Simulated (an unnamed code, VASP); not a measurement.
# Ta2Ti (Ta-Ti-Ta stack, (111) layers): VASP beside the unnamed code

Wanted: the spread between two codes on one cell, functional and k mesh. The cell is taken from a series of runs on this material, whose earlier steps may have relaxed, scaled, displaced or heated it; both programs get it as it stands.

Main program and level: unnamed code; plane waves, with VASP 6.6.1 beside it; PBE.

**1. The starting structure**

The cell holds 3 atoms: 2 Ta and 1 Ti. Its edges and angles: a = 2.869 Å, b = 2.869 Å, c = 33.345 Å, α = 90.0°, β = 90.0°, γ = 120.0°. It derives from Ta2Ti. Vacuum lies along c.

Coordinates:

```cif
data_structure
_symmetry_space_group_name_H-M 'P 1'
_symmetry_Int_Tables_number 1
_cell_length_a 2.8693
_cell_length_b 2.8693
_cell_length_c 33.3453
_cell_angle_alpha 90.000
_cell_angle_beta 90.000
_cell_angle_gamma 120.000
_cell_volume 237.75
loop_
_atom_site_label
_atom_site_type_symbol
_atom_site_fract_x
_atom_site_fract_y
_atom_site_fract_z
_atom_site_occupancy
Ta1 Ta 0.00000 0.00000 0.16485 1
Ta2 Ta 0.66667 0.33333 0.30816 1
Ti3 Ti 0.33333 0.66667 0.23650 1
```

**2. VASP: zone-centre phonons, PBE**

Second derivatives magnify differences that forces hide, and they need a tight electronic threshold.

Lines of VASP's logs that name or quote its potential files are left out.

Contents of INCAR:

```
SYSTEM = Ta2Ti
PREC = Accurate
ENCUT = 500
EDIFF = 1E-08
NELM = 120
ISMEAR = 1
SIGMA = 0.2
LREAL = .FALSE.
ALGO = Normal
GGA = PE
NBANDS = 23
LASPH = .TRUE.
LORBIT = 11
LWAVE = .FALSE.
LCHARG = .FALSE.
ISIF = 2
IBRION = 8
GGA_COMPAT = .FALSE.
NELMDL = -8
KPAR = 2
```

Contents of POSCAR:

```
Ta2Ti
1.0
    2.8693160015      0.0000028340      0.0000000000
   -1.4346604551      2.4848991318      0.0000000000
    0.0000000000      0.0000000000     33.3453454395
Ta Ti
2 1
Direct
    1.0000000000      0.0000000000      0.1648459719
    0.6666666666      0.3333333334      0.3081636729
    0.3333333333      0.6666666667      0.2365048224
```

Contents of KPOINTS:

```
Automatic mesh
0
Gamma
6 6 1
0 0 0
```

Potentials, in the order of the species: Ta_pv and Ti_sv (PBE family, release 64).

Started as:

```console
> mpirun -np 2 vasp_std
```

Numbers of over 12 decimals in the logs are rounded to 6 here.

The log of the run:

```text
[banner, memory and clock lines left out]
running    2 mpi-ranks, on    1 nodes
 distrk:  each k-point on    1 cores,    2 groups
 distr:  one band on    1 cores,    1 groups

 POSCAR found type information on POSCAR TaTi
 POSCAR found :  2 types and       3 ions
 LDA part: xc-table for (Slater+PW92), standard interpolation
 POSCAR, INCAR and KPOINTS ok, starting setup
 FFT: planning ... GRIDC
 FFT: planning ... GRID_SOFT
 FFT: planning ... GRID
 WAVECAR not read
 entering main loop
       N       E                     dE             d eps       ncg     rms          rms(c)
DAV:   1     0.231326448672E+03    0.23133E+03   -0.18807E+04   466   0.120E+03
DAV:   2    -0.916860240851E+01   -0.24050E+03   -0.23285E+03   394   0.324E+02
DAV:   3    -0.293194660845E+02   -0.20151E+02   -0.19199E+02   583   0.754E+01
DAV:   4    -0.313270273153E+02   -0.20076E+01   -0.19919E+01   455   0.180E+01
DAV:   5    -0.314803005754E+02   -0.15327E+00   -0.15326E+00   456   0.386E+00
DAV:   6    -0.314822732713E+02   -0.19727E-02   -0.19726E-02   439   0.576E-01
DAV:   7    -0.314823296357E+02   -0.56364E-04   -0.56364E-04   442   0.926E-02
DAV:   8    -0.314823311766E+02   -0.15409E-05   -0.15407E-05   456   0.141E-02    0.185E+01
DAV:   9    -0.293448275146E+02    0.21375E+01   -0.87587E+00   352   0.199E+01    0.872E+00
DAV:  10    -0.371091746155E+02   -0.77643E+01   -0.41348E+01   464   0.308E+01    0.252E+01
DAV:  11    -0.289429085957E+02    0.81663E+01   -0.26505E+01   469   0.258E+01    0.435E+00
DAV:  12    -0.288512877984E+02    0.91621E-01   -0.21620E+00   422   0.718E+00    0.969E-01
DAV:  13    -0.288487889618E+02    0.24988E-02   -0.12977E-01   415   0.238E+00    0.785E-01
DAV:  14    -0.288455255289E+02    0.32634E-02   -0.18945E-02   458   0.868E-01    0.320E-01
[...]
DAV:  25    -0.288459698641E+02   -0.23432E-05   -0.60834E-08   280   0.138E-03    0.287E-04
DAV:  26    -0.288459707145E+02   -0.85045E-06   -0.13859E-08   268   0.607E-04    0.726E-05
DAV:  27    -0.288459709785E+02   -0.26399E-06   -0.45044E-09   226   0.303E-04    0.564E-05
DAV:  28    -0.288459710712E+02   -0.92623E-07   -0.72411E-10   197   0.156E-04    0.662E-05
DAV:  29    -0.288459712142E+02   -0.14303E-06   -0.11689E-09   218   0.166E-04    0.228E-05
DAV:  30    -0.288459712334E+02   -0.19168E-07    0.23643E-11   182   0.700E-05    0.105E-05
DAV:  31    -0.288459712646E+02   -0.31257E-07   -0.23693E-11   189   0.564E-05    0.127E-05
DAV:  32    -0.288459712651E+02   -0.49613E-09    0.14733E-10   182   0.420E-05
   1 F= -.28845971E+02 E0= -.28839093E+02  d E =-.206354E-01
 Linear response reoptimize wavefunctions to high precision
DAV:   1    -0.288459712697E+02   -0.45948E-08    0.17823E-10   182   0.209E-05
DAV:   2    -0.288459712698E+02   -0.72760E-10    0.19648E-10   182   0.110E-05
 Linear response DOF=           4
 Linear response progress:
  Degree of freedom:   1/  4
       N       E                     dE             d eps       ncg     rms          rms(c)
RMM:   1    -0.119077722624E+00   -0.11908E+00    0.13561E+01   926   0.226E+01
RMM:   2    -0.149950666558E+00   -0.30873E-01   -0.37812E-02  1535   0.132E+00    0.123E-01
RMM:   3    -0.148958188572E+00    0.99248E-03   -0.74813E-03  1779   0.415E-01    0.580E-02
RMM:   4    -0.148204921803E+00    0.75327E-03   -0.85762E-04  1957   0.146E-01    0.305E-02
RMM:   5    -0.147928148133E+00    0.27677E-03   -0.18830E-04  2041   0.505E-02    0.379E-02
RMM:   6    -0.147853135987E+00    0.75012E-04   -0.89853E-05  1871   0.279E-02    0.202E-02
RMM:   7    -0.147746298758E+00    0.10684E-03   -0.31674E-05  1769   0.208E-02    0.163E-02
RMM:   8    -0.147732941014E+00    0.13358E-04   -0.33376E-05  1719   0.153E-02    0.149E-03
RMM:   9    -0.147739615359E+00   -0.66743E-05   -0.10762E-05  2168   0.678E-03    0.946E-04
RMM:  10    -0.147743797581E+00   -0.41822E-05   -0.15470E-05  2136   0.361E-03    0.447E-04
RMM:  11    -0.147746410599E+00   -0.26130E-05   -0.11594E-06  2168   0.242E-03    0.152E-04
RMM:  12    -0.147747103854E+00   -0.69326E-06   -0.23869E-06  2139   0.170E-03    0.113E-04
RMM:  13    -0.147747446802E+00   -0.34295E-06   -0.15722E-06  2143   0.132E-03    0.532E-05
RMM:  14    -0.147747591551E+00   -0.14475E-06   -0.12452E-06  2203   0.105E-03    0.500E-05
RMM:  15    -0.147747717882E+00   -0.12633E-06   -0.69539E-07  2099   0.853E-04    0.576E-05
RMM:  16    -0.147747570918E+00    0.14696E-06   -0.38534E-07  1942   0.750E-04    0.133E-04
RMM:  17    -0.147747885778E+00   -0.31486E-06   -0.85201E-08  1829   0.694E-04    0.428E-05
RMM:  18    -0.147747909132E+00   -0.23354E-07   -0.19640E-07  2169   0.541E-04    0.544E-05
RMM:  19    -0.147747936323E+00   -0.27191E-07   -0.10794E-07  2144   0.455E-04    0.662E-05
RMM:  20    -0.147747949956E+00   -0.13633E-07    0.32372E-08  2029   0.389E-04    0.762E-05
RMM:  21    -0.147747944298E+00    0.56577E-08    0.79228E-08  1957   0.343E-04    0.877E-05
 first order change of Fermi-energy   0.30020E-03
 force on displaced ion       1 direction 1 :   0.087   0.001   0.001
 Linear response progress:
  Degree of freedom:   2/  4
       N       E                     dE             d eps       ncg     rms          rms(c)
RMM:   1    -0.248701954284E+00   -0.24870E+00    0.12757E+01   347   0.220E+01
RMM:   2    -0.286166891783E+00   -0.37465E-01   -0.52906E-02   579   0.150E+00    0.169E-01
[...]
RMM:   7    -0.285600101245E+00    0.16459E-03   -0.18831E-04   721   0.540E-02    0.275E-02
RMM:   8    -0.285401743415E+00    0.19836E-03   -0.10853E-04   616   0.431E-02    0.630E-03
RMM:   9    -0.285447417347E+00   -0.45674E-04   -0.40879E-05   650   0.215E-02    0.307E-03
RMM:  10    -0.285449771393E+00   -0.23540E-05   -0.26609E-05   722   0.126E-02    0.214E-03
RMM:  11    -0.285451277492E+00   -0.15061E-05   -0.13426E-05   756   0.756E-03    0.189E-03
RMM:  12    -0.285452005695E+00   -0.72820E-06   -0.35967E-06   696   0.596E-03    0.870E-04
RMM:  13    -0.285454087520E+00   -0.20818E-05   -0.65991E-06   719   0.434E-03    0.418E-04
RMM:  14    -0.285453980403E+00    0.10712E-06   -0.83231E-07   738   0.356E-03    0.211E-04
RMM:  15    -0.285453784685E+00    0.19572E-06   -0.61021E-07   708   0.295E-03    0.644E-05
RMM:  16    -0.285453965191E+00   -0.18051E-06   -0.88151E-07   720   0.232E-03    0.209E-04
RMM:  17    -0.285453969327E+00   -0.41359E-08    0.61869E-07   664   0.211E-03    0.803E-05
RMM:  18    -0.285453830911E+00    0.13842E-06    0.12678E-07   728   0.176E-03    0.505E-05
RMM:  19    -0.285453890450E+00   -0.59539E-07   -0.28681E-07   750   0.143E-03    0.887E-05
RMM:  20    -0.285453977572E+00   -0.87122E-07   -0.58050E-08   739   0.121E-03    0.138E-04
RMM:  21    -0.285454052434E+00   -0.74863E-07    0.89869E-08   770   0.103E-03    0.199E-04
RMM:  22    -0.285454088787E+00   -0.36353E-07    0.38235E-07   720   0.896E-04    0.254E-04
RMM:  23    -0.285454088653E+00    0.13347E-09    0.30507E-08   664   0.791E-04    0.325E-04
 first order change of Fermi-energy   0.66095E-01
 force on displaced ion       1 direction 3 :   0.000  -0.000  -4.442
 Linear response progress:
  Degree of freedom:   3/  4
       N       E                     dE             d eps       ncg     rms          rms(c)
RMM:   1    -0.580530330091E+00   -0.58053E+00    0.33370E+01   659   0.111E+02
RMM:   2    -0.552812424125E+00    0.27718E-01   -0.37643E-01  1016   0.351E+00    0.287E-01
RMM:   3    -0.550124561403E+00    0.26879E-02   -0.23106E-02  1165   0.864E-01    0.135E-01
RMM:   4    -0.550988353419E+00   -0.86379E-03   -0.14683E-02  1346   0.396E-01    0.521E-02
RMM:   5    -0.551362123285E+00   -0.37377E-03   -0.84863E-04  1308   0.129E-01    0.270E-02
RMM:   6    -0.552043387578E+00   -0.68126E-03   -0.22869E-04  1401   0.589E-02    0.119E-02
RMM:   7    -0.552902137264E+00   -0.85875E-03   -0.30795E-05  1348   0.275E-02    0.490E-03
RMM:   8    -0.552786004004E+00    0.11613E-03   -0.92612E-06  1385   0.135E-02    0.700E-04
RMM:   9    -0.552780088181E+00    0.59158E-05   -0.31052E-06  1469   0.681E-03    0.793E-04
RMM:  10    -0.552793042655E+00   -0.12954E-04   -0.36883E-06  1467   0.356E-03    0.469E-04
RMM:  11    -0.552805429553E+00   -0.12387E-04   -0.36908E-06  1389   0.228E-03    0.107E-04
RMM:  12    -0.552809553244E+00   -0.41237E-05   -0.36830E-06  1483   0.150E-03    0.590E-05
RMM:  13    -0.552809026573E+00    0.52667E-06   -0.17625E-06  1485   0.104E-03    0.388E-05
RMM:  14    -0.552809044369E+00   -0.17796E-07   -0.14819E-06  1455   0.757E-04    0.292E-05
RMM:  15    -0.552809458821E+00   -0.41445E-06   -0.12594E-06  1405   0.627E-04    0.210E-05
RMM:  16    -0.552809014231E+00    0.44459E-06   -0.80788E-07  1399   0.530E-04    0.783E-06
RMM:  17    -0.552809155995E+00   -0.14176E-06   -0.53576E-07  1478   0.459E-04    0.602E-06
RMM:  18    -0.552809146347E+00    0.96482E-08   -0.39634E-07  1482   0.405E-04    0.457E-06
RMM:  19    -0.552809134058E+00    0.12289E-07   -0.20453E-07  1430   0.368E-04    0.205E-06
RMM:  20    -0.552809066996E+00    0.67062E-07   -0.15441E-07  1431   0.337E-04    0.285E-06
RMM:  21    -0.552809066783E+00    0.21281E-09   -0.10471E-07  1403   0.312E-04    0.310E-06
RMM:  22    -0.552809081506E+00   -0.14722E-07   -0.19446E-08  1298   0.293E-04    0.739E-06
RMM:  23    -0.552809149912E+00   -0.68406E-07    0.23462E-08  1253   0.275E-04    0.511E-06
RMM:  24    -0.552809147818E+00    0.20931E-08    0.25273E-08  1316   0.254E-04    0.622E-06
 first order change of Fermi-energy   0.91359E-02
 force on displaced ion       3 direction 1 :   0.425   0.000   0.000
 Linear response progress:
  Degree of freedom:   4/  4
       N       E                     dE             d eps       ncg     rms          rms(c)
RMM:   1    -0.860303703918E+00   -0.86030E+00    0.33564E+01   353   0.112E+02
RMM:   2    -0.816444931924E+00    0.43859E-01   -0.34722E-01   524   0.343E+00    0.325E-01
RMM:   3    -0.835589295412E+00   -0.19144E-01   -0.47731E-02   607   0.991E-01    0.654E-01
RMM:   4    -0.820939412814E+00    0.14650E-01   -0.17653E-02   623   0.547E-01    0.221E-01
RMM:   5    -0.819922828239E+00    0.10166E-02   -0.17022E-03   675   0.223E-01    0.399E-02
RMM:   6    -0.820434750454E+00   -0.51192E-03   -0.56255E-04   688   0.110E-01    0.521E-02
RMM:   7    -0.820482186697E+00   -0.47436E-04   -0.16861E-04   643   0.673E-02    0.116E-02
RMM:   8    -0.820660239802E+00   -0.17805E-03   -0.51866E-05   757   0.311E-02    0.472E-03
RMM:   9    -0.820825165818E+00   -0.16493E-03   -0.17179E-05   719   0.156E-02    0.178E-03
RMM:  10    -0.820874439513E+00   -0.49274E-04   -0.68149E-06   753   0.914E-03    0.911E-04
RMM:  11    -0.820889317517E+00   -0.14878E-04   -0.46410E-06   741   0.555E-03    0.486E-04
RMM:  12    -0.820894335654E+00   -0.50181E-05   -0.50719E-06   734   0.392E-03    0.254E-04
RMM:  13    -0.820896177685E+00   -0.18420E-05   -0.44005E-06   700   0.301E-03    0.189E-04
RMM:  14    -0.820896635681E+00   -0.45800E-06   -0.37990E-06   721   0.237E-03    0.871E-05
[...]
RMM:  25    -0.820895736591E+00   -0.14538E-07   -0.14893E-06   728   0.766E-04    0.442E-05
RMM:  26    -0.820895750157E+00   -0.13566E-07   -0.50351E-07   666   0.718E-04    0.509E-05
RMM:  27    -0.820895762652E+00   -0.12495E-07   -0.55502E-07   533   0.678E-04    0.574E-05
RMM:  28    -0.820895759215E+00    0.34366E-08   -0.56615E-07   618   0.643E-04    0.624E-05
RMM:  29    -0.820895766379E+00   -0.71637E-08   -0.56163E-07   616   0.608E-04    0.676E-05
RMM:  30    -0.820895760817E+00    0.55622E-08   -0.57139E-07   649   0.577E-04    0.717E-05
RMM:  31    -0.820895764562E+00   -0.37457E-08   -0.60354E-07   573   0.547E-04    0.765E-05
RMM:  32    -0.820895764980E+00   -0.41769E-09   -0.71500E-07   389   0.519E-04    0.796E-05
 first order change of Fermi-energy  -0.30028E-01
 force on displaced ion       3 direction 3 :   0.000  -0.000  -8.173
 Linear response finished
```

From OUTCAR (step 2):

```text
ion  position               nearest neighbor table
   1  0.000  0.000  0.165-   3 2.91   3 2.91   3 2.91
   2  0.667  0.333  0.308-   3 2.91   3 2.91   3 2.91
   3  0.333  0.667  0.237-   1 2.91   2 2.91   2 2.91   1 2.91   2 2.91   1 2.91

  LATTYP: Found a hexagonal cell.
 ALAT       =     2.8693160015
 C/A-ratio  =    11.6213569443

 Subroutine GETGRP returns: Found 12 space group operations
 (whereof  6 operations were pure point group operations)

The static configuration has the point symmetry C_3v.
 The point group associated with its full space group is D_3d.

 Found      7 irreducible k-points:

   k-points           NKPTS =      7   k-points in BZ     NKDIM =      7   number of bands    NBANDS=     23

   dimension x,y,z NGX =    24 NGY =   24 NGZ =  250
   dimension x,y,z NGXF=    48 NGYF=   48 NGZF=  500

   ENCUT  =  500.0 eV  36.75 Ry    6.06 a.u.   5.23  5.23 60.80*2*pi/ulx,y,z

   NELECT =      34.0000    total number of electrons

 k-points in reciprocal lattice and weights: Automatic mesh
   0.00000000  0.00000000  0.00000000       0.028
   0.16666667 -0.00000000  0.00000000       0.167
   0.33333333 -0.00000000  0.00000000       0.167
   0.50000000  0.00000000  0.00000000       0.083
   0.16666667  0.16666667  0.00000000       0.167
   0.33333333  0.16666667  0.00000000       0.333
   0.33333333  0.33333333  0.00000000       0.056

 average (electrostatic) potential at core
       1 -44.8207       2 -44.8207       3 -83.1142

  Total       -0.8157434     -0.8157434      0.4019417      0.0000000      0.0000000     -0.0000000
  in kB       -5.4972003     -5.4972003      2.7086386      0.0000000      0.0000000     -0.0000000
  external PRESSURE =      -2.7619207 kB  Pullay stress =       0.0000000 kB

  energy-cutoff  :      500.00
  volume of cell :      237.75
      direct lattice vectors                 reciprocal lattice vectors
     2.869316002  0.000002834  0.000000000     0.348514918  0.201215640  0.000000000
    -1.434660455  2.484899132  0.000000000    -0.000000397  0.402430592  0.000000000
     0.000000000  0.000000000 33.345345440     0.000000000  0.000000000  0.029989193

 POSITION                                       TOTAL-FORCE (eV/Angst)
 -----------------------------------------------------------------------------------
      0.00000      0.00000      5.49685         0.000000      0.000000     -0.089278
      1.43466      0.82830     10.27582        -0.000000     -0.000000      0.089278
     -0.00000      1.65660      7.88634        -0.000000      0.000000     -0.000000
 -----------------------------------------------------------------------------------
    total drift:                                0.000000     -0.000000     -0.000193

 Eigenvectors and eigenvalues of the dynamical matrix
 ----------------------------------------------------

   1 f  =    6.871433 THz    43.174490 2PiTHz  229.206348 cm-1    28.417952 meV
             X         Y         Z           dx          dy          dz
      0.000000  0.000000  5.496846    -0.000000    0.000000   -0.241259
      1.434657  0.828302 10.275824    -0.000000    0.000000   -0.241259
     -0.000002  1.656600  7.886335    -0.000000    0.000000    0.939994

   2 f  =    2.550179 THz    16.023246 2PiTHz   85.064808 cm-1    10.546687 meV
             X         Y         Z           dx          dy          dz
      0.000000  0.000000  5.496846    -0.000000   -0.000000    0.707107
      1.434657  0.828302 10.275824    -0.000000   -0.000000   -0.707107
     -0.000002  1.656600  7.886335    -0.000000    0.000000    0.000000

   3 f  =    0.123396 THz     0.775319 2PiTHz    4.116043 cm-1     0.510324 meV
             X         Y         Z           dx          dy          dz
      0.000000  0.000000  5.496846     0.380228   -0.596177   -0.000000
      1.434657  0.828302 10.275824    -0.380228    0.596177    0.000000
     -0.000002  1.656600  7.886335     0.000000   -0.000000    0.000000

   4 f  =    0.123396 THz     0.775319 2PiTHz    4.116043 cm-1     0.510324 meV
             X         Y         Z           dx          dy          dz
      0.000000  0.000000  5.496846    -0.596177   -0.380228   -0.000000
      1.434657  0.828302 10.275824     0.596177    0.380228    0.000000
     -0.000002  1.656600  7.886335    -0.000000   -0.000000    0.000000

   5 f  =    0.031920 THz     0.200560 2PiTHz    1.064739 cm-1     0.132011 meV
             X         Y         Z           dx          dy          dz
      0.000000  0.000000  5.496846     0.355308   -0.567241    0.000000
      1.434657  0.828302 10.275824     0.355308   -0.567241    0.000000
     -0.000002  1.656600  7.886335     0.171182   -0.273288    0.000000

   6 f  =    0.031920 THz     0.200560 2PiTHz    1.064739 cm-1     0.132011 meV
             X         Y         Z           dx          dy          dz
      0.000000  0.000000  5.496846    -0.567241   -0.355308    0.000000
      1.434657  0.828302 10.275824    -0.567241   -0.355308    0.000000
     -0.000002  1.656600  7.886335    -0.273288   -0.171182    0.000000

   7 f/i=    0.004634 THz     0.029115 2PiTHz    0.154569 cm-1     0.019164 meV
             X         Y         Z           dx          dy          dz
      0.000000  0.000000  5.496846    -0.000000    0.000000    0.664676
      1.434657  0.828302 10.275824    -0.000000    0.000000    0.664676
     -0.000002  1.656600  7.886335    -0.000000    0.000000    0.341191

   8 f/i=    1.555598 THz     9.774112 2PiTHz   51.889173 cm-1     6.433435 meV
             X         Y         Z           dx          dy          dz
      0.000000  0.000000  5.496846    -0.192243   -0.122626   -0.000000
      1.434657  0.828302 10.275824    -0.192243   -0.122626    0.000000
     -0.000002  1.656600  7.886335     0.798047    0.509050    0.000000

   9 f/i=    1.555598 THz     9.774112 2PiTHz   51.889173 cm-1     6.433435 meV
             X         Y         Z           dx          dy          dz
      0.000000  0.000000  5.496846    -0.122626    0.192243    0.000000
      1.434657  0.828302 10.275824    -0.122626    0.192243   -0.000000
     -0.000002  1.656600  7.886335     0.509050   -0.798047   -0.000000

 ELASTIC MODULI CONTR FROM IONIC RELAXATION (kBar)
 Direction    XX          YY          ZZ          XY          YZ          ZX
 --------------------------------------------------------------------------------
 XX       -4723.4986   4366.7515   -250.2596      0.0000   2412.5953      0.0138
 YY        4366.7515  -4723.4986   -250.2596      0.0000  -2412.5953     -0.0138
 ZZ        -250.2596   -250.2596   -351.1164      0.0000     -0.0000      0.0000
 XY           0.0000      0.0000      0.0000  -4545.1250      0.0071  -4645.1929
 YZ        2412.5953  -2412.5953     -0.0000      0.0071  -1280.6284     -0.0000
 ZX           0.0138     -0.0138      0.0000  -4645.1929     -0.0000  -4747.4638
 --------------------------------------------------------------------------------
```

[end of part 1 of 2]

[Lines on the potential files, build, host, timing and source positions are cut from VASP's logs without a mark.]

[Logs are printed without paths, hosts, clocks, repeated set-up lines and the standing remarks that a program may print on its own settings, such as how far it seeks lower states.]

[Hosts, paths, dates, database ids (printed as entryN), source tags and the programs' standing remarks are cut or masked in the printed files.]

[VASP runs that did not converge can be left out without a line of their own.]
